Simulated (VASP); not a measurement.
Input:

```xyz
3
Lattice="2.0818 -3.6590 0.0000 2.0818 3.6590 0.0000 0.0000 0.0000 6.9311" Properties=species:S:1:pos:R:3 pbc="T T T"
Mg     0.0000     0.0000     0.0000
I      2.0818     1.2197     1.6773
I      2.1303    -1.2197     5.2538
```

Level of theory: PBE GGA, VASP's PBE PAW potentials (set 64) (plane waves; VASP). Run with 400 eV cut-off, 6×6×3 Γ-centred mesh, Gaussian smearing of 0.050 eV, potentials Mg I.

Problem. Give the force on each atom (eV/Å).

Solution. 
```tsv
atom	Fx	Fy	Fz
Mg1	0.054	0.004	0.005
I2	0.016	-0.001	-0.096
I3	-0.071	-0.003	0.090
```

Problem. Give the stress tensor in GPa (positive for a compressed cell).

Solution. 
```
0.46  0.01  0.19
0.01  0.01  0.02
0.19  0.02  0.55
```
The pressure is its mean diagonal, 0.34 GPa.

The compound is MgI2 in the 1T layered structure. The cell was not relaxed at this level, atoms are displaced from their ideal sites.
